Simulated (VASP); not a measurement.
VASP input:

### INCAR
```
SYSTEM = TlNiI3
PREC = Accurate
ENCUT = 400
EDIFF = 1E-6
NELM = 100
ALGO = Normal
LREAL = .FALSE.
LASPH = .TRUE.
ISMEAR = 0
SIGMA = 0.05
GGA = PE
LMAXMIX = 4
ISPIN = 2
MAGMOM = 0.0 2.0 0.0 0.0 0.0
LORBIT = 10
LWAVE = .FALSE.
LCHARG = .FALSE.
ISIF = 2
IBRION = 2
NSW = 40
EDIFFG = -0.01
```

### KPOINTS
```
Automatic mesh
0
Gamma
3 3 3
0 0 0
```

File POSCAR:
```
TlNiI3
1
    5.3868010000     0.0000000000     0.0000000000
    0.0000000000     5.3868010000     0.0000000000
    0.0000000000     0.0000000000     5.3868010000
Tl Ni I
1 1 3
Selective dynamics
Direct
  0.0222766722   0.0092819467   0.0000000000 F F F
  0.5000000000   0.5000000000   0.5000000000 F F F
  0.0000000000   0.5000000000   0.5000000000 F F F
  0.5000000000   0.5000000000   0.0000000000 F F F
  0.5000000000   0.0000000000   0.5000000000 F F F
```

POTCAR, in this order: Tl_d Ni I (PBE.64 set). Program: vasp_std.

The resulting files:

File standard output:
```
 POSCAR found type information on POSCAR TlNiI
 POSCAR found :  3 types and       5 ions
 Reading from existing POTCAR
 Reading from existing POTCAR
 LDA part: xc-table for (Slater+PW92), standard interpolation
 POSCAR, INCAR and KPOINTS ok, starting setup
 WAVECAR not read
 entering main loop
       N       E                     dE             d eps       ncg     rms          rms(c)
DAV:   1     0.260060253828E+03    0.26006E+03   -0.16387E+04  1080   0.118E+03
DAV:   2     0.786593327455E+01   -0.25219E+03   -0.24429E+03  1193   0.274E+02
DAV:   3    -0.134186167748E+02   -0.21285E+02   -0.20879E+02  1273   0.802E+01
DAV:   4    -0.141093612253E+02   -0.69074E+00   -0.68847E+00  1334   0.153E+01
DAV:   5    -0.141224754739E+02   -0.13114E-01   -0.13112E-01  1187   0.228E+00    0.122E+01
DAV:   6    -0.175016376539E+02   -0.33792E+01   -0.66188E+01  1394   0.704E+01    0.250E+01
DAV:   7    -0.134772966207E+02    0.40243E+01   -0.10672E+01  1356   0.501E+01    0.890E+00
DAV:   8    -0.135772451454E+02   -0.99949E-01   -0.25720E+00  1386   0.145E+01    0.362E+00
DAV:   9    -0.136326101980E+02   -0.55365E-01   -0.35149E-01  1506   0.542E+00    0.196E+00
DAV:  10    -0.136412606010E+02   -0.86504E-02   -0.27646E-02  1211   0.147E+00    0.117E+00
DAV:  11    -0.136436836366E+02   -0.24230E-02   -0.34215E-03  1318   0.571E-01    0.683E-01
DAV:  12    -0.136434095085E+02    0.27413E-03   -0.26174E-03  1274   0.678E-01    0.265E-01
DAV:  13    -0.136435453868E+02   -0.13588E-03   -0.14573E-03  1511   0.364E-01    0.658E-02
DAV:  14    -0.136435411650E+02    0.42219E-05   -0.20282E-04  1249   0.145E-01    0.532E-02
DAV:  15    -0.136435591664E+02   -0.18001E-04   -0.25203E-05  1340   0.530E-02    0.177E-02
DAV:  16    -0.136435628746E+02   -0.37082E-05   -0.64448E-06  1099   0.233E-02    0.866E-03
DAV:  17    -0.136435632453E+02   -0.37073E-06   -0.11192E-06   557   0.114E-02
   1 F= -.13643563E+02 E0= -.13641024E+02  d E =-.136436E+02  mag=    -0.0694
 curvature:   0.00 expect dE= 0.000E+00 dE for cont linesearch  0.000E+00
 trial: gam= 0.00000 g(F)=  0.000E+00 g(S)=  0.000E+00 ort = 0.000E+00 (trialstep = 0.100E+01)
 search vector abs. value=  0.100E-09
 reached required accuracy - stopping structural energy minimisation
```

**OUTCAR**
```
------------------------ aborting loop because EDIFF is reached ----------------------------------------
  FORCE on cell =-STRESS in cart. coord.  units (eV):
  Direction    XX          YY          ZZ          XY          YZ          ZX
  --------------------------------------------------------------------------------------
  Total        0.5825842      0.5825230      0.5825473      0.0105975      0.0000000      0.0000000
  in kB        5.9714048      5.9707772      5.9710266      0.1086224      0.0000000      0.0000000
  external PRESSURE =       5.9710695 kB  Pullay stress =       0.0000000 kB
  volume of cell :      156.31
      direct lattice vectors                 reciprocal lattice vectors
     5.386801000  0.000000000  0.000000000     0.185638935  0.000000000  0.000000000
     0.000000000  5.386801000  0.000000000     0.000000000  0.185638935  0.000000000
     0.000000000  0.000000000  5.386801000     0.000000000  0.000000000  0.185638935
 POSITION                                       TOTAL-FORCE (eV/Angst)
 -----------------------------------------------------------------------------------
      0.12000      0.05000      0.00000        -0.004740     -0.001835      0.000000
      2.69340      2.69340      2.69340         0.010158      0.004207      0.000000
      0.00000      2.69340      2.69340         0.002881     -0.002262      0.000000
      2.69340      2.69340      0.00000        -0.003917     -0.001157      0.000000
      2.69340      0.00000      2.69340        -0.004382      0.001047      0.000000
 -----------------------------------------------------------------------------------
    total drift:                                0.000414      0.000469     -0.000004
  FREE ENERGIE OF THE ION-ELECTRON SYSTEM (eV)
  ---------------------------------------------------
  free  energy   TOTEN  =       -13.6435632453 eV

  energy  without entropy=      -13.6384855595  energy(sigma->0) =      -13.64102440

 total charge

# of ion       s       p       d       tot
------------------------------------------
    1        1.298   0.116   9.666  11.080
    2        0.351   0.292   8.408   9.051
    3        1.519   2.737   0.029   4.285
    4        1.519   2.737   0.029   4.285
    5        1.519   2.737   0.029   4.285
--------------------------------------------------
tot          6.205   8.618  18.162  32.985

 magnetization (x)

# of ion       s       p       d       tot
------------------------------------------
    1        0.000   0.000   0.000   0.000
    2        0.000  -0.002  -0.047  -0.048
    3       -0.000  -0.004  -0.000  -0.005
    4       -0.000  -0.005  -0.000  -0.005
    5       -0.000  -0.005  -0.000  -0.005
--------------------------------------------------
tot         -0.001  -0.015  -0.047  -0.063
...
```
(Selected blocks of OUTCAR.)

**Question.** The run ends quietly. Is anything wrong with it?

**Answer.** The cause: selective dynamics freezes every atom. The run ends without an error. Against the sound run, the energy per atom (σ→0) is nearly the same; the pressure goes up by 0.02 GPa; the largest force rises by 0.002 eV/Å; the cell moment stays essentially unchanged. To mend it, correct POSCAR.
**POSCAR**
```
TlNiI3
1
    5.3868010000     0.0000000000     0.0000000000
    0.0000000000     5.3868010000     0.0000000000
    0.0000000000     0.0000000000     5.3868010000
Tl Ni I
1 1 3
Direct
  0.0222766722   0.0092819467   0.0000000000
  0.5000000000   0.5000000000   0.5000000000
  0.0000000000   0.5000000000   0.5000000000
  0.5000000000   0.5000000000   0.0000000000
  0.5000000000   0.0000000000   0.5000000000
```
The mended run (PBE GGA, plane waves, VASP's PBE PAW potentials (set 64)) converges, and its OSZICAR ends with
```
   2 F= -.13643572E+02 E0= -.13641032E+02  d E =-.916454E-05  mag=    -0.0691
```

The structure was generated: TlNiI3 was put into the cubic-perovskite type (Pm-3m), which need not be its known phase. The cell was not relaxed at this level.
